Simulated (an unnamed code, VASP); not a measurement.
## Sn2SeS2 (1T-SnSSe under honeycomb SnS, AA) in two plane-wave programs

One calculation is typed for both programs; each brings its own data sets. How far apart do they land? The structure shown is the start of the unnamed-code relaxation below; VASP solves that cell, so the two are compared at the walk's first step.

Method: plane waves, with VASP 6.6.1 beside it; PBE with D4, in the unnamed code.

**1. Set-up**

The cell holds 5 atoms: 1 Se, 2 Sn and 2 S. Its edges and angles: a = 3.768 Å, b = 3.768 Å, c = 44.008 Å, α = 90.0°, β = 90.0°, γ = 120.0°. Vacuum lies along c.

**2. The unnamed code: relaxation, PBE with D4**

The unnamed code runs on its default PAW (the set named soft_2) files.

The two programs are compared at the cell with which this relaxation starts, whose forces are those of its first step.

input.yaml

```yaml
crystal:
  lattice:
    - [3.7675, 0.0, 0.0]
    - [-1.88375, 3.2627507088, 0.0]
    - [0.0, 0.0, 44.0078710176]
  atoms:
    - { symbol: Se, position: [0.6666666667, 0.3333333333, 0.4260601471] }
    - { symbol: Sn, position: [0.0, 0.0, 0.452270091] }
    - { symbol: S, position: [0.3333333333, 0.6666666667, 0.4725943459] }
    - { symbol: S, position: [0.6666666667, 0.3333333333, 0.5407639695] }
    - { symbol: Sn, position: [0.3333333333, 0.6666666667, 0.5739398529] }
  periodic: [true, true, false]
kpoints:
  mp_grid: { grid: [12, 12, 1] }
hamiltonian:
  xc: pbe
  dispersion: d4
scf:
  occupations: { method: fermi_dirac, width: 0.05 }
  convergence: { dr2_threshold: 1.0e-09 }
relax:
  f_tol: 0.004
  max_steps: 90
  cell: {}
output:
  write_potential: true
  write_density: true
  volumetric_format: npy
```

On the command line:

```sh
dft run input.yaml --threads 4 --pin off --max-ram 6144MiB --backend cpu --events-out ev --progress --plain --runs-dir out
```

Numbers of over 12 decimals in the logs are rounded to 6 here.

Log:

```text
Warning: relax.cell: scf.convergence.dr2_threshold = 1e-9 eV is looser than the 1.83479636241e-10 eV advised for a relaxation that steers and ends on the stress (1e-10 eV for each atom of the cell: 5, times the square of relax.cell.stress_2d_tol = 0.05 N/m over 16.5 Å (the atoms' height at the walk's start and 5 Å past either face), 3.029e-2 GPa, over a crystal's default 0.05). What an SCF threshold leaves in a stress goes as its square root, and in the free energy as the threshold itself, and one threshold admits the most on a small cell: [figures from the program's tests cut] Set scf.convergence.dr2_threshold to 1.83479636241e-10 eV or tighter. [rest of the remark cut]
Engine: dft, aarch64-unknown-linux-gnu
Pseudopotentials: kind: paw
Pseudopotential: Se, paw, valence charge 16, recommended cutoff 420 eV (normal), Se.paw
Pseudopotential: Sn, paw, valence charge 14, recommended cutoff 420 eV (normal), Sn.paw
Pseudopotential: S, paw, valence charge 6, recommended cutoff 420 eV (normal), S.paw
Functional definition: PBE
  parameter kappa = 0.804
  parameter beta = 0.066725
  exchange = pbe_x(kappa = kappa, mu = beta*pi^2/3)
  correlation = pbe_c(beta = beta)
Crystal: 5 atoms, lattice volume = 540.963 Å³
Basis set: ecut = 420 eV, 10623 PW (Γ), exchange–correlation on 54×54×600 points (8 copies of the dense FFT grid, shifted against one another)
Bands: 34, of which v1, the nominal top of the filled ones, is band 28 counted from 1 (27 counted from 0)
Symmetry: 6 space group operations
Space group: P3m1 (ITA 156), of the structure as read, at distance tolerance 8.1e-5 Å
k-points: 19 of 144 (time reversal used)
Non-local potential: Se, projectors of the file, l = 0: 2, l = 1: 2, l = 2: 3, l = 3: 1
Non-local potential: Sn, projectors of the file, l = 0: 2, l = 1: 2, l = 2: 2, l = 3: 2
Non-local potential: S, projectors of the file, l = 0: 2, l = 1: 2, l = 2: 2
PAW form: soft (Blöchl's): semilocal exchange-correlation on the pseudo side does not see the compensation charge
PAW one-centre angular grid: Se, 590 points (default); XC on 64 Gauss nodes
PAW one-centre angular grid: Sn, 590 points (default); XC on 64 Gauss nodes
PAW one-centre angular grid: S, 110 points (default); XC on 64 Gauss nodes
Initial density: superposition of atomic densities (neutral atoms: chi_scale 0, normalization atom), corrected by the library's trained network
Initial wavefunctions: pseudopotential atomic-orbital guess
Functional: x = pbe(κ = 0.804, μ = 0.219515), c = pbe(β = 0.066725)
SCF iter   1: F=—  HF=-19322.108444 eV  |F-HF|=—  |Δ(HF+E_count)|=         —  Δρ=2.09e-3  dr2=8.85e-2  ethr=1.77e-3  ⟨swp⟩=16.9  Hψ=4852  notcnv=0
preconditioner: auto → Resta (q_TF=auto, 1.870 Å⁻¹)  ε∞=1.4  [insulator: Δε(μ)=1.313 eV  Ē_g=16.308 eV  σ=0.050 eV  W_gap=1.00  n_scr=26 (ndim 8)  ℏωp=10.8 eV  f_vac=0.758  D(μ)=0.00/eV (n_scr^D=0)  ε∞_Penn≈1.4  vacuum switching on, ρ_ref=1.9e-2 e/Å³]
SCF iter   2: F=—  HF=-19322.090172 eV  |F-HF|=—  |Δ(HF+E_count)|=   1.83e-2  Δρ=1.22e-3  dr2=4.75e-2  ethr=1.58e-4  ⟨swp⟩=4.3  Hψ=1487  notcnv=0  defer=25
SCF iter   3: F=—  HF=-19322.085196 eV  |F-HF|=—  |Δ(HF+E_count)|=   4.98e-3  Δρ=6.18e-4  dr2=1.24e-2  ethr=8.49e-5  ⟨swp⟩=3.3  Hψ=985  notcnv=0  defer=25
SCF iter   4: F=—  HF=-19322.083862 eV  |F-HF|=—  |Δ(HF+E_count)|=   1.33e-3  Δρ=2.94e-4  dr2=1.06e-3  ethr=2.21e-5  ⟨swp⟩=2.5  Hψ=795  notcnv=0  defer=25
SCF iter   5: F=—  HF=-19322.084182 eV  |F-HF|=—  |Δ(HF+E_count)|=   3.20e-4  Δρ=1.90e-4  dr2=1.62e-3  ethr=1.89e-6  ⟨swp⟩=3.4  Hψ=1149  notcnv=0  defer=25
SCF iter   6: F=—  HF=-19322.084075 eV  |F-HF|=—  |Δ(HF+E_count)|=   1.08e-4  Δρ=5.20e-5  dr2=5.92e-5  ethr=1.89e-6  ⟨swp⟩=2.7  Hψ=824  notcnv=0  defer=22
SCF iter   7: F=—  HF=-19322.084045 eV  |F-HF|=—  |Δ(HF+E_count)|=   2.95e-5  Δρ=1.51e-5  dr2=1.18e-6  ethr=1.06e-7  ⟨swp⟩=3.3  Hψ=1244  notcnv=0  defer=22
SCF iter   8: F=—  HF=-19322.084022 eV  |F-HF|=—  |Δ(HF+E_count)|=   2.37e-5  Δρ=3.83e-6  dr2=5.45e-8  ethr=2.10e-9  ⟨swp⟩=3.4  Hψ=1555  notcnv=0  defer=22
SCF iter   9: F=—  HF=-19322.084022 eV  |F-HF|=—  |Δ(HF+E_count)|=   3.16e-8  Δρ=1.28e-6  dr2=8.30e-9  ethr=9.73e-11  ⟨swp⟩=3.1  Hψ=1379  notcnv=0  defer=22
SCF iter  10: F=-19322.084022 eV  HF=-19322.084022 eV  |F-HF|=5.53e-10  |Δ(HF+E_count)|=   1.05e-8  Δρ=3.11e-7  dr2=8.56e-10  ethr=1.79e-12  ⟨swp⟩=10.5  Hψ=5827  notcnv=0
[...]
WARN: dispersion: an atom stands within reach of a switch of its C6 between two reference coordination numbers of its element: through that C6 alone, e_disp changes by 0.025 eV or more while the distances to its neighbours run over a stretch of 0.05 Å that contains this geometry (sites counted from 0 in the run's list of atoms or, in a supercell that it derives, in that cell's: here a list of 5) — site 4 (Sn): coordination number 3.104 (about 2.88 to 3.33 with every neighbour 0.05 Å farther or nearer), switch near 3.238 between the references 2.770 (weight 0.82) and 3.705 (weight 0.18), e_disp changing by some 0.03 eV. [rest of the remark cut]
SCF 8 converged in 9 iterations: F = -19324.804212 eV  dr2 = 1.04e-10
relax step   8: F+E_penalty+E_count = -19324.80421239 eV  Δ(F+E_penalty+E_count) = -1.673e-5 eV  max|allowed force component| = 1.771e-3 eV/Å  Δτ_max = 0.0063 Å  P = -0.005 N/m  Ω = 538.670 Å³  energy of the carried Pulay correction = +1.835e-4 eV  fix = [c, alpha, beta]  reactions: c -0.000 N/m  (9 SCF iters, accepted)
Initial wavefunctions: pseudopotential atomic-orbital guess (no wavefunctions were taken with the density)
iter 1 solved again at ethr=1.24e-6 eV; its pass at ethr=3.10e-3 eV (dr2=6.93e-4 eV) is discarded
SCF iter   1: F=—  HF=-19324.804187 eV  |F-HF|=—  |Δ(HF+E_count)|=         —  Δρ=2.24e-6  dr2=1.77e-8  ethr=1.24e-6  ⟨swp⟩=5.0  Hψ=6490  notcnv=0
eigensolver tolerance schedule: the retry pair's looser diagonalisation over-reported the residual by 39129.18 of it (diagonalisation noise at an unbounded share of the residual, at the tolerance the schedule requests for it); recorded, not acted on — ethr = c·dr2/N_el stays at c = 1.0e-1
preconditioner: auto → Resta (q_TF=auto, 1.871 Å⁻¹)  ε∞=1.5  [insulator: Δε(μ)=0.927 eV  Ē_g=15.784 eV  σ=0.050 eV  W_gap=1.00  n_scr=26 (ndim 8)  ℏωp=10.9 eV  f_vac=0.739  D(μ)=0.00/eV (n_scr^D=0)  ε∞_Penn≈1.5  vacuum switching on, ρ_ref=1.8e-2 e/Å³]
SCF iter   2: F=—  HF=-19324.804098 eV  |F-HF|=—  |Δ(HF+E_count)|=   8.93e-5  Δρ=1.95e-6  dr2=3.94e-8  ethr=3.16e-11  ⟨swp⟩=6.4  Hψ=2720  notcnv=0
SCF iter   3: F=—  HF=-19324.804098 eV  |F-HF|=—  |Δ(HF+E_count)|=   5.99e-9  Δρ=1.21e-6  dr2=8.93e-9  ethr=3.16e-11  ⟨swp⟩=2.8  Hψ=1107  notcnv=0
SCF iter   4: F=—  HF=-19324.804098 eV  |F-HF|=—  |Δ(HF+E_count)|=  4.80e-10  Δρ=8.82e-7  dr2=9.71e-9  ethr=1.59e-11  ⟨swp⟩=3.4  Hψ=1189  notcnv=0
SCF iter   5: F=—  HF=-19324.804098 eV  |F-HF|=—  |Δ(HF+E_count)|=  2.87e-10  Δρ=3.82e-7  dr2=5.12e-9  ethr=1.59e-11  ⟨swp⟩=3.1  Hψ=1075  notcnv=0
SCF iter   6: F=-19324.804098 eV  HF=-19324.804098 eV  |F-HF|=6.91e-11  |Δ(HF+E_count)|=  7.39e-10  Δρ=1.64e-7  dr2=1.20e-10  ethr=1.79e-12  ⟨swp⟩=14.7  Hψ=5597  notcnv=0
WARN: dispersion: an atom stands within reach of a switch of its C6 between two reference coordination numbers of its element: through that C6 alone, e_disp changes by 0.025 eV or more while the distances to its neighbours run over a stretch of 0.05 Å that contains this geometry (sites counted from 0 in the run's list of atoms or, in a supercell that it derives, in that cell's: here a list of 5) — site 4 (Sn): coordination number 3.104 (about 2.88 to 3.33 with every neighbour 0.05 Å farther or nearer), switch near 3.238 between the references 2.770 (weight 0.82) and 3.705 (weight 0.18), e_disp changing by some 0.03 eV. [rest of the remark cut]
SCF 9 converged in 6 iterations: F = -19324.804098 eV  dr2 = 1.20e-10
relax step   9: F+E_penalty+E_count = -19324.80409804 eV  Δ(F+E_penalty+E_count) = +1.144e-4 eV  max|allowed force component| = 1.808e-3 eV/Å  Δτ_max = 0.0000 Å  P = -0.026 N/m  Ω = 538.670 Å³  fix = [c, alpha, beta]  reactions: c -0.000 N/m  stress off target by 2.62e-2 N/m on what of the cell is left free  SCF on the basis re-selected at this cell (its energy is not comparable with the rows above)  (6 SCF iters)
basis re-selected at this cell: Δ(F+E_penalty+E_count) = +1.144e-4 eV, ΔP = -0.021 N/m vs the last step (what re-selecting the basis moved, of the pressure what is left beyond the Pulay correction that the steps carried, after the strain that the cell walked since its last selection, with what the two solves' SCF thresholds leave and, on support functions, any second-order correction that the steps lacked; it is no m [...]
SCF converged after 6 iterations
Free energy (F): -19324.804098 eV
Harris-Foulkes:  -19324.804098 eV  (|F-HF|=6.91e-11)
Internal energy: -19324.804088 eV  (E = F + TS)
E sigma→0 (E₀):  -19324.804093 eV
Entropy (-TS):   -0.000010 eV (-0.002 meV/atom)
Fermi energy:    -5.084337 eV
--- Per-component energies (eV) ---
  E_band       = -1323.963224
  E_kinetic    = 703.350425
  E_local      = -181621.035674  (includes V_loc(G=0)·N_el)
  E_nonlocal   = -601.556959
  E_hartree    = 90582.408486
  E_xc         = -1061.040618
  E_vxc        = -461.988589  (∫ρ·V_xc dr)
  E_paw        = -11388.507005  (= ΣΔE_a)
  E_vpaw       = -507.549983  (= ΣTr[D̂ρ^β])
  E_aug_tail   = -0.000606  (compensation charges beyond the density's cutoff)
  E_ewald      = 84063.101806
  E_disp       = -1.523944  (pairwise vdW)
  E_smearing   = -0.000010  (= −TS)
  E_closure    = -0.000000  (closes the sum)
  Σ components = -19324.804098   (vs F -19324.804098, Δ=0.00e0)
--- Forces (eV/Å), atoms counted from 1 ---
  atom   1  Se     0.00000000     0.00000000    -0.00025617
  atom   2  Sn     0.00000000     0.00000000    -0.00103974
  atom   3  S     -0.00000000    -0.00000000     0.00180820
  atom   4  S     -0.00000000     0.00000000     0.00069798
  atom   5  Sn     0.00000000     0.00000000    -0.00120820
  max |Σ_I F_I| component: 2.08e-6 eV/Å
--- 2D stress c σ (N/m, compression-positive) ---
       -0.026154      -0.000000       0.000000
       -0.000000      -0.026154       0.000000
        0.000000       0.000000      -0.000000
  P = ½ c Tr σ = -0.0262 N/m
--- Band table (eV; the first three rows and the last of 19) ---
  k-point 0: bands = [... 24 lower, -6.4529, -5.8308, -5.5849, -5.5849, -3.8085, -3.0879, -2.2960, -0.7853, ... 2 higher]
  k-point 1: bands = [... 24 lower, -6.5517, -6.0620, -5.7441, -5.5973, -3.4860, -2.8544, -1.8674, -0.9370, ... 2 higher]
  k-point 2: bands = [... 24 lower, -6.7846, -6.6695, -5.7341, -5.6613, -3.2659, -2.5999, -1.5565, -1.3136, ... 2 higher]
  k-point 18: bands = [... 24 lower, -7.9775, -6.8655, -6.3754, -6.1034, -3.8079, -3.2562, -1.8413, -0.4460, ... 2 higher]
  the weakly bound empty levels are not read free of the cell's end (no_gap_told)
--- Relaxed structure (8 steps of the walk, 8 accepted, 1 SCFs on fresh bases) ---
  F+E_penalty+E_count = -19324.80409804 eV   max|allowed force component| = 1.808e-3 eV/Å   (the final SCF, on the basis selected at the relaxed cell)
  cell:  # Å, volume = 538.6703 Å³
    - [3.759508, 0, 0]
    - [-1.879754, 3.255830, 0]
    - [0, 0, 44.0078710176]
  atoms:
    - { symbol: Se, position: [0.666667, 0.333333, 0.411603] }
    - { symbol: Sn, position: [0, 0, 0.448252] }
    - { symbol: S, position: [0.333333, 0.666667, 0.481255] }
    - { symbol: S, position: [0.666667, 0.333333, 0.545720] }
    - { symbol: Sn, position: [0.333333, 0.666667, 0.578798] }
```

The job ended after 2.7 min (4 threads of Arm Neoverse N1, shared host; peak memory 0.99 GiB).

(Continued in part 2 of 2.)

[Lines on the potential files, build, host, timing and source positions are cut from VASP's logs without a mark.]

[Logs are printed without paths, hosts, clocks, repeated set-up lines and the standing remarks that a program may print on its own settings, such as how far it seeks lower states.]

[Hosts, paths, dates, database ids (printed as entryN), source tags and the programs' standing remarks are cut or masked in the printed files.]

[VASP runs that did not converge can be left out without a line of their own.]
